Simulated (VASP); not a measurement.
Given:

```
KTaO3
1.0
    3.99000     0.00000     0.00000
    0.00000     3.99000     0.00000
    0.00000     0.00000     3.99000
K Ta O
1 1 3
Direct
  0.00588   0.99137   0.00409
  0.50383   0.50179   0.49409
  0.50370   0.01055   0.49592
  0.99421   0.49463   0.50002
  0.49238   0.50166   0.00589
```

Calculation: PBE GGA, VASP's PBE PAW potentials (set 64) (plane waves; VASP 6.6.1). Numerical set-up: 400 eV cut-off, 4×4×4 Γ-centred mesh, Fermi-Dirac smearing of 0.020 eV, potentials K_sv Ta_pv O.

At this cut-off the stress carries a Pulay error, which pulls relaxed volumes low.

### Question
Give the force on each atom (eV/Å).

### Answer

| atom | Fx | Fy | Fz |
|---|---|---|---|
| K1 | -0.089 | 0.184 | -0.120 |
| Ta2 | 0.025 | -0.033 | 0.122 |
| O3 | -0.170 | -0.634 | 0.234 |
| O4 | 0.245 | 0.290 | 0.174 |
| O5 | -0.011 | 0.192 | -0.411 |

### Question
Give the stress tensor in GPa (positive for a compressed cell).

### Answer

```
 1.92   0.03   0.05
 0.03   1.84  -0.10
 0.05  -0.10   1.95
```
The pressure is its mean diagonal, 1.91 GPa.

The structure is a typed KTaO3 crystal. The cell was not relaxed at this level, atoms are displaced from their ideal sites.
